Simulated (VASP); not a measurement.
These are r2SCAN meta-GGA, VASP's PBE PAW potentials (set 64) (plane waves; VASP) values and carry that method's errors.

Gaps are without spin-orbit coupling.

- volume per atom: 24.45 Å³/atom
- band gap (over mesh and band path): 3.85 eV
- smallest direct gap (over mesh and band path): 4.05 eV

### Question
Which relaxed crystal gives these values?
(A) MoTe2, P6_3/mmc (194)
(B) CdTe, F-43m (216)
(C) CaHI, P4/nmm (129)
(D) ZrS2, P-3m1 (164)

### Answer
C, CaHI, P4/nmm (129)
